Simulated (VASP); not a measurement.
Consider the following.

```
As
1.0
    3.73005    -1.90983    -0.00269
    3.73005     1.90983    -0.00269
    2.75447     0.00000     3.15810
As
2
Direct
  0.22709   0.22709   0.22709
  0.77291   0.77291   0.77291
```

These are PBE GGA, VASP's PBE PAW potentials (set 64) (plane waves; VASP) values and carry that method's errors. Settings: 480 eV cut-off, 10×10×10 Γ-centred mesh, first-order Methfessel-Paxton smearing of 0.10 eV, potentials As.

Each row applies one change to this cell, which was relaxed at other settings and keeps the small stress of the first row; at a fixed cut-off the stress holds a Pulay part, so it need not integrate to ΔE exactly. Stress is in GPa, positive when the cell is compressed.

| change | ΔE (meV/atom) | σxx | σyy | σzz | largest shear component, with its sign (GPa) | largest force (eV/Å) |
|---|---|---|---|---|---|---|
| none | 0.0 | 0.07 | -0.02 | -0.01 | 0.03 | 0.004 |
| biaxial strain of +4.0 % in the yz plane with the ions relaxed | 33.1 | -1.60 | -5.78 | -5.03 | 0.68 | 0.005 |
| biaxial strain of +1.0 % in the xz plane | 1.9 | -1.23 | -0.95 | -1.51 | 0.38 | 0.146 |
| biaxial strain of +2.0 % in the xz plane | ? | ? | ? | ? | ? | ? |
| atom 2 (As) moved by -0.075 Å along z | ? | ? | ? | ? | ? | ? |
| biaxial strain of -4.0 % in the xz plane | 38.0 | 7.03 | 4.43 | 7.87 | -2.52 | 0.607 |

Question: What belongs in the gaps?

Answer: 
- biaxial strain of +2.0 % in the xz plane, ΔE (meV/atom): 7.7
- biaxial strain of +2.0 % in the xz plane, σxx: -2.39
- biaxial strain of +2.0 % in the xz plane, σyy: -1.75
- biaxial strain of +2.0 % in the xz plane, σzz: -2.96
- biaxial strain of +2.0 % in the xz plane, largest shear component, with its sign (GPa): 0.70
- biaxial strain of +2.0 % in the xz plane, largest force (eV/Å): 0.281
- atom 2 (As) moved by -0.075 Å along z, ΔE (meV/atom): 6.4
- atom 2 (As) moved by -0.075 Å along z, σxx: 0.37
- atom 2 (As) moved by -0.075 Å along z, σyy: -0.78
- atom 2 (As) moved by -0.075 Å along z, σzz: -0.64
- atom 2 (As) moved by -0.075 Å along z, largest shear component, with its sign (GPa): -1.65
- atom 2 (As) moved by -0.075 Å along z, largest force (eV/Å): 0.340

Failed runs are left out, and for metals the shear rows, which the mesh's noise covers.

The compound is As in the a7 structure.
